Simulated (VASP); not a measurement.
Computed with LDA (Ceperley-Alder, Perdew-Zunger), VASP's LDA PAW potentials (set 64) (plane waves; VASP).

VASP ran on this input.

File KPOINTS:
```
kpoints
0
Gamma
  9 9 9
```

### INCAR
```
SYSTEM  =  MgSe
PREC  =  Accurate; ENCUT  =  520; LREAL  =  .False.
LASPH  =  .True.
EDIFF  =  1E-7; NELM  =  100; ALGO  =  Normal
LMAXMIX  =  4
ISMEAR  =  0; SIGMA  =  0.05
ISIF  =  2
LWAVE  =  .False.; LCHARG  =  .False.
```

POSCAR:
```
MgSe
1
    0.0000000000     2.6646914148     2.6646914148
    2.6646914148     0.0000000000     2.6646914148
    2.6646914148     2.6646914148     0.0000000000
Mg Se
1 1
Direct
  0.0000000000   0.0000000000   0.0000000000
  0.5000000000   0.5000000000   0.5000000000
```

POTCAR, in this order: Mg Se (LDA.64 set). Program: vasp_std.

Output

File OSZICAR:
```
       N       E                     dE             d eps       ncg     rms          rms(c)
DAV:   1     0.236190630051E+02    0.23619E+02   -0.36590E+03   584   0.816E+02
DAV:   2    -0.795352930940E+01   -0.31573E+02   -0.30311E+02   736   0.101E+02
DAV:   3    -0.891229021560E+01   -0.95876E+00   -0.95876E+00   712   0.248E+01
DAV:   4    -0.891488919725E+01   -0.25990E-02   -0.25990E-02   888   0.149E+00
DAV:   5    -0.891489040898E+01   -0.12117E-05   -0.12118E-05   648   0.297E-02    0.321E+00
DAV:   6    -0.864622629874E+01    0.26866E+00   -0.55487E-01   616   0.349E+00    0.204E+00
DAV:   7    -0.859685835774E+01    0.49368E-01   -0.21350E-01   720   0.224E+00    0.973E-01
DAV:   8    -0.859370637218E+01    0.31520E-02   -0.72963E-03   632   0.567E-01    0.214E-01
DAV:   9    -0.859364962029E+01    0.56752E-04   -0.16272E-04   736   0.841E-02    0.120E-01
DAV:  10    -0.859364080909E+01    0.88112E-05   -0.70658E-05   680   0.429E-02    0.240E-02
DAV:  11    -0.859364049214E+01    0.31695E-06   -0.12574E-06   768   0.797E-03    0.796E-03
DAV:  12    -0.859364045985E+01    0.32289E-07   -0.19626E-07   576   0.259E-03
   1 F= -.85936405E+01 E0= -.85936405E+01  d E =-.767854E-15
```

File OUTCAR:
```
------------------------ aborting loop because EDIFF is reached ----------------------------------------
  FORCE on cell =-STRESS in cart. coord.  units (eV):
  Direction    XX          YY          ZZ          XY          YZ          ZX
  --------------------------------------------------------------------------------------
  Total        0.5390852      0.5390852      0.5390852      0.0000000      0.0000000      0.0000000
  in kB       22.8242854     22.8242854     22.8242854      0.0000000      0.0000000      0.0000000
  external PRESSURE =      22.8242854 kB  Pullay stress =       0.0000000 kB
  volume of cell :       37.84
      direct lattice vectors                 reciprocal lattice vectors
     0.000000000  2.664691415  2.664691415    -0.187638988  0.187638988  0.187638988
     2.664691415  0.000000000  2.664691415     0.187638988 -0.187638988  0.187638988
     2.664691415  2.664691415  0.000000000     0.187638988  0.187638988 -0.187638988
 POSITION                                       TOTAL-FORCE (eV/Angst)
 -----------------------------------------------------------------------------------
      0.00000      0.00000      0.00000        -0.000000     -0.000000     -0.000000
      2.66469      2.66469      2.66469         0.000000      0.000000      0.000000
 -----------------------------------------------------------------------------------
    total drift:                                0.000000      0.000000      0.000000
  FREE ENERGIE OF THE ION-ELECTRON SYSTEM (eV)
  ---------------------------------------------------
  free  energy   TOTEN  =        -8.5936404598 eV

  energy  without entropy=       -8.5936404598  energy(sigma->0) =       -8.59364046
```
(Selected blocks of OUTCAR.)

OUTCAR:
```
 val. band max:        3.7757489252   @ k =   0.0000   0.0000   0.0000

 cond. band min:       5.6678860409   @ k =   0.4444   0.4444   0.0000


 Fermi energy:         4.0294305737

 k-point     1 :       0.0000    0.0000    0.0000
  band No.  band energies     occupation
      1      -9.5888      2.00000
      2       3.7757      2.00000
      3       3.7757      2.00000
      4       3.7757      2.00000
      5       6.6506      0.00000
      6      11.1037      0.00000
      7      11.1037      0.00000
      8      11.1037      0.00000

 k-point     2 :       0.1111    0.0000    0.0000
  band No.  band energies     occupation
      1      -9.4702      2.00000
      2       2.6918      2.00000
      3       3.6816      2.00000
      4       3.6816      2.00000
      5       7.4812      0.00000
      6      10.8452      0.00000
      7      11.3327      0.00000
      8      11.3327      0.00000

 k-point     3 :       0.2222    0.0000    0.0000
  band No.  band energies     occupation
      1      -9.1408      2.00000
      2       0.9500      2.00000
      3       3.4663      2.00000
      4       3.4663      2.00000
      5       8.0097      0.00000
      6      11.0428      0.00000
      7      11.0428      0.00000
      8      11.4560      0.00000

 k-point     4 :       0.3333    0.0000    0.0000
  band No.  band energies     occupation
      1      -8.6978      2.00000
      2      -0.5651      2.00000
      3       3.2525      2.00000
      4       3.2525      2.00000
      5       7.7934      0.00000
      6      10.3138      0.00000
      7      10.3138      0.00000
      8      12.8042      0.00000

 k-point     5 :       0.4444    0.0000    0.0000
  band No.  band energies     occupation
      1      -8.3488      2.00000
      2      -1.4767      2.00000
      3       3.1268      2.00000
      4       3.1268      2.00000
      5       7.5938      0.00000
      6       9.9042      0.00000
      7       9.9042      0.00000
...
```

The compound is MgSe in the rock salt structure. This cell is one point of a volume scan, at 0.97 of the reference volume.
